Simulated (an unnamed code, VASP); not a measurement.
**CdTe: VASP beside the unnamed code**

Aim: how closely do two programs agree when they are given the same cell, functional and k mesh? The cell is taken from a series of runs on this material, whose earlier steps may have relaxed, scaled, displaced or heated it; both programs get it as it stands.

Calculated with the unnamed code; plane waves, with VASP 6.6.1 beside it; HSE06.

## Step 1: Set-up

It takes space group F-43m (No. 216, cubic). Conventional cell: a = 6.446 Å, b = 6.446 Å, c = 6.446 Å, α = 90.00°, β = 90.00°, γ = 90.00°. Te has 4 Cd at 2.79 Å nearest. Nearest to Cd lie 4 Te at 2.79 Å. Farther neighbours and most contacts between anions are not listed.

As a file:

```xyz
2
Lattice="0.0000 3.2231 3.2231 3.2231 0.0000 3.2231 3.2231 3.2231 0.0000" Properties=species:S:1:pos:R:3 pbc="T T T"
Te    4.8346    4.8346    4.8346
Cd    0.0000    0.0000    0.0000
```

## Step 2: VASP: single point, HSE06

A single point takes one fixed geometry, so differences don't come from the geometry; what else differs is listed under the comparison.

Lines of VASP's logs that name or quote its potential files are left out.

The run reads the wave functions of an earlier VASP run, which isn't shown here.

Contents of INCAR:

```
SYSTEM = CdTe
PREC = Accurate
ENCUT = 400
EDIFF = 1E-06
NELM = 100
ISMEAR = -1
SIGMA = 0.02
LREAL = .FALSE.
ALGO = Normal
LHFCALC = .TRUE.
AEXX = 0.25
GGA = PE
HFSCREEN = 0.208
LASPH = .TRUE.
NBANDS = 15
PRECFOCK = Fast
LORBIT = 11
LWAVE = .FALSE.
LCHARG = .FALSE.
KPAR = 8
ISIF = 2
```

Contents of POSCAR:

```
CdTe
1.0
    0.0000000000      3.2230571721      3.2230571721
    3.2230571721      0.0000000000      3.2230571721
    3.2230571721      3.2230571721      0.0000000000
Te Cd
1 1
Direct
    0.7500000000      0.7500000000      0.7500000000
    0.0000000000      0.0000000000      0.0000000000
```

Contents of KPOINTS:

```
Automatic mesh
0
Gamma
5 5 5
0 0 0
```

PAW data sets: Te and Cd (PBE family, release 64).

Run with:

```
$ mpirun -np 8 vasp_std
```

Numbers of over 12 decimals in the logs are rounded to 6 here.

Log:

```text
[banner, memory and clock lines left out]
running    8 mpi-ranks, on    1 nodes
 distrk:  each k-point on    1 cores,    8 groups
 distr:  one band on    1 cores,    1 groups

 POSCAR found type information on POSCAR TeCd
 POSCAR found :  2 types and       2 ions
|                                                                             |
|           W    W    AA    RRRRR   N    N  II  N    N   GGGG   !!!           |
|           W    W   A  A   R    R  NN   N  II  NN   N  G    G  !!!           |
|           W    W  A    A  R    R  N N  N  II  N N  N  G       !!!           |
|           W WW W  AAAAAA  RRRRR   N  N N  II  N  N N  G  GGG   !            |
|           WW  WW  A    A  R   R   N   NN  II  N   NN  G    G                |
|           W    W  A    A  R    R  N    N  II  N    N   GGGG   !!!           |
|                                                                             |
|     For optimal performance we recommend to set                             |
|       NCORE = 2 up to number-of-cores-per-socket                            |
|     NCORE specifies how many cores store one orbital (NPAR=cpu/NCORE).      |
|     This setting can greatly improve the performance of VASP for DFT.       |
|     The default, NCORE=1 might be grossly inefficient on modern             |
|     multi-core architectures or massively parallel machines. Do your        |
|     Unfortunately you need to use the default for GW and RPA                |
|     calculations (for HF NCORE is supported but not extensively tested      |
|     yet).                                                                   |
|                                                                             |

 LDA part: xc-table for (Slater+PW92), standard interpolation
 found WAVECAR, reading the header
 POSCAR, INCAR and KPOINTS ok, starting setup
 FFT: planning ... GRIDC
 FFT: planning ... GRID_SOFT
 FFT: planning ... GRID
 reading WAVECAR
 the WAVECAR file was read successfully
 initial charge from wavefunction
 entering main loop
       N       E                     dE             d eps       ncg     rms          rms(c)
DAV:   1    -0.599163085096E+01   -0.59916E+01   -0.11315E+00   300   0.817E+00    0.953E+00
DAV:   2    -0.599807494569E+01   -0.64441E-02   -0.51182E-02   356   0.263E+00    0.622E+00
DAV:   3    -0.599723450381E+01    0.84044E-03   -0.36456E-03   450   0.703E-01    0.382E+00
DAV:   4    -0.599698166424E+01    0.25284E-03   -0.29975E-04   370   0.169E-01    0.228E+00
DAV:   5    -0.599691073203E+01    0.70932E-04   -0.68148E-05   356   0.640E-02    0.136E+00
DAV:   6    -0.599689550250E+01    0.15230E-04   -0.16916E-05   342   0.322E-02    0.819E-01
DAV:   7    -0.599689194685E+01    0.35557E-05   -0.24724E-06   302   0.142E-02    0.491E-01
DAV:   8    -0.599689124341E+01    0.70344E-06   -0.74515E-07   262   0.806E-03
   1 F= -.59968912E+01 E0= -.59968912E+01  d E =-.219189E-10
```

From OUTCAR (step 2):

```text
ion  position               nearest neighbor table
   1  0.750  0.750  0.750-   2 2.79   2 2.79   2 2.79   2 2.79
   2  0.000  0.000  0.000-   1 2.79   1 2.79   1 2.79   1 2.79

  LATTYP: Found a face centered cubic cell.
 ALAT       =     6.4461143442

 Subroutine GETGRP returns: Found 24 space group operations
 (whereof 24 operations were pure point group operations)

The static configuration has the point symmetry T_d .

 Found     10 irreducible k-points:

   k-points           NKPTS =     10   k-points in BZ     NKDIM =    125   number of bands    NBANDS=     15

   dimension x,y,z NGX =    30 NGY =   30 NGZ =   30
   dimension x,y,z NGXF=    60 NGYF=   60 NGZF=   60

   ENCUT  =  400.0 eV  29.40 Ry    5.42 a.u.   7.43  7.43  7.43*2*pi/ulx,y,z

   NELECT =      18.0000    total number of electrons

 k-points in reciprocal lattice and weights: Automatic mesh
   0.00000000  0.00000000  0.00000000       0.008
   0.20000000  0.00000000  0.00000000       0.064
   0.40000000  0.00000000  0.00000000       0.064
   0.20000000  0.20000000  0.00000000       0.048
   0.40000000  0.20000000  0.00000000       0.192
  -0.40000000  0.20000000  0.00000000       0.192
  -0.20000000  0.20000000  0.00000000       0.096
   0.40000000  0.40000000  0.00000000       0.048
  -0.40000000  0.40000000  0.00000000       0.096
  -0.40000000  0.40000000  0.20000000       0.192

  exchange ACFDT corr.  =         0.00000000  see jH, gK, PRB 81, 115126

 average (electrostatic) potential at core
       1 -87.3863       2 -32.5356

 E-fermi :   2.4029

 k-point     1 :       0.0000    0.0000    0.0000
  band No.  band energies     occupation
    ...
      5      -7.3720      2.00000
      6      -7.3720      2.00000
      7       1.9895      2.00000
      8       1.9895      2.00000
      9       1.9895      2.00000
     10       3.5920      0.00000
     11       7.4480      0.00000
     12       7.4480      0.00000
     13       7.4480      0.00000
     14      10.5238      0.00000
    ...

 k-point     2 :       0.2000    0.0000    0.0000
  band No.  band energies     occupation
    ...
      5      -7.3728      2.00000
      6      -7.3728      2.00000
      7      -0.2590      2.00000
      8       1.6528      2.00000
      9       1.6528      2.00000
     10       4.7705      0.00000
     11       7.7985      0.00000
     12       7.9218      0.00000
     13       7.9218      0.00000
     14      11.3303      0.00000
    ...

 k-point     3 :       0.4000    0.0000    0.0000
  band No.  band energies     occupation
    ...
      5      -7.3660      2.00000
      6      -7.0384      2.00000
      7      -2.4842      2.00000
      8       1.2028      2.00000
      9       1.2028      2.00000
     10       4.6697      0.00000
     11       8.0691      0.00000
     12       8.0691      0.00000
     13       9.8013      0.00000
     14      11.2149      0.00000
    ...

  Total        0.8798041      0.8798041      0.8798041      0.0000000     -0.0000000      0.0000000
  in kB       21.0505057     21.0505057     21.0505057      0.0000000     -0.0000000      0.0000000
  external PRESSURE =      21.0505057 kB  Pullay stress =       0.0000000 kB

  energy-cutoff  :      400.00
  volume of cell :       66.96
      direct lattice vectors                 reciprocal lattice vectors
     0.000000000  3.223057172  3.223057172    -0.155132216  0.155132216  0.155132216
     3.223057172  0.000000000  3.223057172     0.155132216 -0.155132216  0.155132216
     3.223057172  3.223057172  0.000000000     0.155132216  0.155132216 -0.155132216

 POSITION                                       TOTAL-FORCE (eV/Angst)
 -----------------------------------------------------------------------------------
      4.83459      4.83459      4.83459        -0.000000     -0.000000     -0.000000
      0.00000      0.00000      0.00000         0.000000      0.000000      0.000000
 -----------------------------------------------------------------------------------
    total drift:                                0.000009     -0.000007      0.000004

  FREE ENERGIE OF THE ION-ELECTRON SYSTEM (eV)
  ---------------------------------------------------
  free  energy   TOTEN  =        -5.9968912434 eV

  energy  without entropy=       -5.9968912434  energy(sigma->0) =       -5.99689124

 total charge
# of ion       s       p       d       tot
------------------------------------------
    1        1.307   2.242   0.021   3.570
    2        0.444   0.323   9.571  10.338
--------------------------------------------------
tot          1.752   2.565   9.592  13.908

[... 3 further parts left out ...]
```

The k-mesh is coarse for exact exchange; levels may shift by about 0.1 eV on a finer one.

(Continued in part 2 of 2.)

[Lines on the potential files, build, host, timing and source positions are cut from VASP's logs without a mark.]

[Logs are printed without paths, hosts, clocks, repeated set-up lines and the standing remarks that a program may print on its own settings, such as how far it seeks lower states.]

[Hosts, paths, dates, database ids (printed as entryN), source tags and the programs' standing remarks are cut or masked in the printed files.]

[VASP runs that did not converge can be left out without a line of their own.]
